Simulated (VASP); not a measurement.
Data:

```xyz
2
Lattice="0.0000 2.0600 2.0600 2.0600 0.0000 2.0600 2.0600 2.0600 0.0000" Properties=species:S:1:pos:R:3 pbc="T T T"
V      0.0000     0.0000     0.0000
N      2.0600     2.0600     2.0600
```

All values below come from PBE GGA, VASP's PBE PAW potentials (set 64) (plane waves; VASP). Numerical set-up: 600 eV cut-off, 18×18×18 Γ-centred mesh, first-order Methfessel-Paxton smearing of 0.10 eV, potentials V_sv N.

Each row applies one change to this cell, which was relaxed at other settings and keeps the small stress of the first row; at a fixed cut-off the stress holds a Pulay part, so it need not integrate to ΔE exactly. Stress is in GPa, positive when the cell is compressed.

```tsv
change	ΔE (meV/atom)	σxx	σyy	σzz	largest shear component, with its sign (GPa)
none	0.0	-0.26	-0.26	-0.26	0.00
uniaxial strain of +0.5 % along z	0.4	-0.99	-0.99	-3.42	0.00
uniaxial strain of -0.5 % along z	0.5	0.45	0.45	3.16	0.00
uniaxial strain of +1.0 % along z	1.7	-1.74	-1.74	-6.30	0.00
uniaxial strain of -1.0 % along z	2.0	1.18	1.18	6.81	0.00
uniaxial strain of +1.5 % along z	3.7	-2.52	-2.52	-8.92	0.00
uniaxial strain of -1.5 % along z	4.5	1.95	1.95	10.63	0.00
uniaxial strain of +2.0 % along z	6.4	-3.30	-3.30	-11.32	0.00
uniaxial strain of -2.0 % along z	8.0	2.80	2.80	14.55	0.00
uniaxial strain of +2.5 % along z	9.7	-4.07	-4.07	-13.56	0.00
uniaxial strain of -2.5 % along z	12.7	3.75	3.75	18.54	0.00
uniaxial strain of +3.0 % along z	13.6	-4.82	-4.82	-15.67	0.00
uniaxial strain of -3.0 % along z	18.4	4.80	4.80	22.59	0.00
```

Failed runs are left out, and for metals the shear rows, which the mesh's noise covers.

The compound is VN in the rock salt structure, which distorts at low temperature. The run is not spin-polarised, so no magnetic state was tried. VASP warned that the highest band is occupied, so more bands are needed.
